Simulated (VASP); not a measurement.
OSZICAR of a VASP run on Rh:

**OSZICAR**
```
       N       E                     dE             d eps       ncg     rms          rms(c)
DAV:   1     0.167785148508E+04    0.16779E+04   -0.70628E+04  8112   0.162E+03
DAV:   2     0.460026591259E+01   -0.16733E+04   -0.16243E+04  8131   0.558E+02
DAV:   3    -0.681541348728E+02   -0.72754E+02   -0.67760E+02  8467   0.120E+02
DAV:   4    -0.697071221306E+02   -0.15530E+01   -0.15350E+01  8054   0.159E+01
DAV:   5    -0.697319398308E+02   -0.24818E-01   -0.24809E-01  8333   0.197E+00    0.306E+01
DAV:   6    -0.654473112805E+02    0.42846E+01   -0.14241E+01  7877   0.191E+01    0.108E+01
DAV:   7    -0.652885370875E+02    0.15877E+00   -0.43255E-01  8178   0.270E+00    0.422E+00
DAV:   8    -0.652650621155E+02    0.23475E-01   -0.52206E-02  7946   0.141E+00    0.715E-01
DAV:   9    -0.652635840645E+02    0.14781E-02   -0.13916E-03  7968   0.236E-01    0.641E-02
DAV:  10    -0.652636346545E+02   -0.50590E-04   -0.40289E-05  6691   0.337E-02    0.989E-03
DAV:  11    -0.652636303991E+02    0.42555E-05   -0.41109E-06  4027   0.107E-02
   1 F= -.65263630E+02 E0= -.65260754E+02  d E =-.652636E+02
```

Q: Which electronic solver shows in the log?

A: It is blocked Davidson (ALGO = Normal, or the opening steps of other solvers). The INCAR had ALGO = Normal.

Q: Can the final energy be trusted as converged?

A: The run converged. It stopped with EDIFF = 1E-5, NELM = 100, NSW = 40 and EDIFFG = -0.03 after 1 ionic step (PBE GGA, plane waves, VASP's PBE PAW potentials (set 64)).

The cell is a supercell, built from Rh (fcc).
